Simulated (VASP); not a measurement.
All values below come from optB88-vdW, VASP's PBE PAW potentials (set 64) (plane waves; VASP).

The input files of a VASP run:

**POSCAR**
```
Li2S
1.0
  0.0000000000   2.8419185946   2.8419185946
  2.8419185946   0.0000000000   2.8419185946
  2.8419185946   2.8419185946   0.0000000000
Li S
2 1
Cart
  1.4209592973   1.4209592973   1.4209592973
  4.2628778919   4.2628778919   4.2628778919
  0.0000000000   0.0000000000   0.0000000000
```

INCAR:
```
AGGAC=0.0
ALGO=Normal
EDIFF=1E-7
ENCUT=520
GGA=BO
ICHARG=11
ISMEAR=0
LASPH=.TRUE.
LCHARG=.FALSE.
LORBIT=11
LREAL=.FALSE.
LUSE_VDW=.TRUE.
LWAVE=.FALSE.
NELM=100
PARAM1=0.1833333333
PARAM2=0.22
PREC=Accurate
SIGMA=0.05
SYSTEM=Li2S
```

KPOINTS:
```
k-points along high-symmetry lines
15
Line-mode
Reciprocal
  0.000000   0.000000   0.000000 ! GAMMA
  0.500000   0.000000   0.500000 ! X

  0.500000   0.000000   0.500000 ! X
  0.625000   0.250000   0.625000 ! U

  0.375000   0.375000   0.750000 ! K
  0.000000   0.000000   0.000000 ! GAMMA

  0.000000   0.000000   0.000000 ! GAMMA
  0.500000   0.500000   0.500000 ! L

  0.500000   0.500000   0.500000 ! L
  0.500000   0.250000   0.750000 ! W

  0.500000   0.250000   0.750000 ! W
  0.500000   0.000000   0.500000 ! X
```

POTCAR, in this order: Li_sv S (PBE.64 set). Program: vasp_std. Read from the step before: CHGCAR.

Output of the run:

### OUTCAR
```
 ion  position               nearest neighbor table
   1  0.250  0.250  0.250-   3 2.46   3 2.46   3 2.46   3 2.46
   2  0.750  0.750  0.750-   3 2.46   3 2.46   3 2.46   3 2.46
   3  0.000  0.000  0.000-   2 2.46   2 2.46   2 2.46   1 2.46   2 2.46   1 2.46   1 2.46   1 2.46
  LATTYP: Found a face centered cubic cell.
 ALAT       =     5.6838371892
 Subroutine PRICEL returns:
 Original cell was already a primitive cell.
 Subroutine GETGRP returns: Found 48 space group operations
The static configuration has the point symmetry O_h .
The dynamic configuration has the point symmetry O_h .
 Subroutine INISYM returns: Found 48 space group operations
   k-points           NKPTS =     90   k-points in BZ     NKDIM =     90   number of bands    NBANDS=     10
   number of dos      NEDOS =    301   number of ions     NIONS =      3
   total plane-waves  NPLWV =  27000
   dimension x,y,z NGX =    30 NGY =   30 NGZ =   30
   dimension x,y,z NGXF=    60 NGYF=   60 NGZF=   60
   ions per type =               2   1
   PREC   = accura    normal or accurate (medium, high low for compatibility)
   ISTART =      0    job   : 0-new  1-cont  2-samecut
   ICHARG =     11    charge: 1-file 2-atom 10-const
   ISPIN  =      1    spin polarized calculation?
   LNONCOLLINEAR =      F non collinear calculations
   LSORBIT =      F    spin-orbit coupling
   INIWAV =      1    electr: 0-lowe 1-rand  2-diag
   ENCUT  =  520.0 eV  38.22 Ry    6.18 a.u.   7.47  7.47  7.47*2*pi/ulx,y,z
   NELM   =    100;   NELMIN=  2; NELMDL= -5     # of ELM steps
   EDIFF  = 0.1E-06   stopping-criterion for ELM
   LREAL  =      F    real-space projection
   NLSPLINE    = F    spline interpolate recip. space projectors
   LMAXMIX     =    2 max onsite mixed and CHGCAR
   VOSKOWN=      0    Vosko Wilk Nusair interpolation
   EDIFFG = 0.1E-05   stopping-criterion for IOM
   NSW    =      0    number of steps for IOM
   NBLOCK =      1;   KBLOCK =      1    inner block; outer block
   IBRION =     -1    ionic relax: 0-MD 1-quasi-New 2-CG
   NFREE  =      0    steps in history (QN), initial steepest desc. (CG)
   ISIF   =      2    stress and relaxation
   ISYM   =      2    0-nonsym 1-usesym 2-fastsym
   TEIN   =    0.0    initial temperature
...
```

File OSZICAR:
```
       N       E                     dE             d eps       ncg     rms          rms(c)
DAV:   1     0.412555266928E+02    0.41256E+02   -0.58104E+03  1800   0.118E+03
DAV:   2    -0.278691103781E+01   -0.44042E+02   -0.42176E+02  2312   0.194E+02
DAV:   3    -0.806190302248E+01   -0.52750E+01   -0.52607E+01  3146   0.558E+01
DAV:   4    -0.833775185183E+01   -0.27585E+00   -0.27569E+00  2632   0.128E+01
DAV:   5    -0.834343613017E+01   -0.56843E-02   -0.56835E-02  2706   0.177E+00
DAV:   6    -0.834353092406E+01   -0.94794E-04   -0.94792E-04  2788   0.216E-01
DAV:   7    -0.834353337008E+01   -0.24460E-05   -0.24460E-05  2774   0.257E-02
DAV:   8    -0.834353346701E+01   -0.96934E-07   -0.96955E-07  2792   0.357E-03
   1 F= -.83435335E+01 E0= -.83435335E+01  d E =-.227297E-29
```

### OUTCAR
```
 val. band max:        1.4170117092   @ k =   0.0000   0.0000   0.0000

 cond. band min:       4.8713120177   @ k =   0.5000   0.0000   0.5000



 k-point     1 :       0.0000    0.0000    0.0000
  band No.  band energies     occupation
      1     -43.1429      2.00000
      2     -43.1006      2.00000
      3      -9.6086      2.00000
      4       1.4170      2.00000
      5       1.4170      2.00000
      6       1.4170      2.00000
      7       5.8051      0.00000
      8       7.7048      0.00000
      9       7.7048      0.00000
     10       7.7048      0.00000

 k-point     2 :       0.0357    0.0000    0.0357
  band No.  band energies     occupation
      1     -43.1427      2.00000
      2     -43.1008      2.00000
      3      -9.6022      2.00000
      4       1.3701      2.00000
      5       1.3927      2.00000
      6       1.3927      2.00000
      7       5.8627      0.00000
      8       7.7154      0.00000
      9       7.7480      0.00000
     10       7.7480      0.00000

 k-point     3 :       0.0714    0.0000    0.0714
  band No.  band energies     occupation
      1     -43.1421      2.00000
      2     -43.1012      2.00000
      3      -9.5833      2.00000
      4       1.2388      2.00000
      5       1.3226      2.00000
      6       1.3226      2.00000
      7       6.0199      0.00000
      8       7.7467      0.00000
      9       7.8747      0.00000
     10       7.8747      0.00000

 k-point     4 :       0.1071    0.0000    0.1071
  band No.  band energies     occupation
      1     -43.1412      2.00000
      2     -43.1021      2.00000
      3      -9.5525      2.00000
      4       1.0460      2.00000
      5       1.2143      2.00000
      6       1.2143      2.00000
      7       6.2333      0.00000
      8       7.7974      0.00000
      9       8.0772      0.00000
     10       8.0773      0.00000

 k-point     5 :       0.1429    0.0000    0.1429
  band No.  band energies     occupation
...
```

The density is held fixed in this step, so its total energy and stress have no physical meaning.

The compound is Li2S in the antifluorite structure. It was relaxed first.
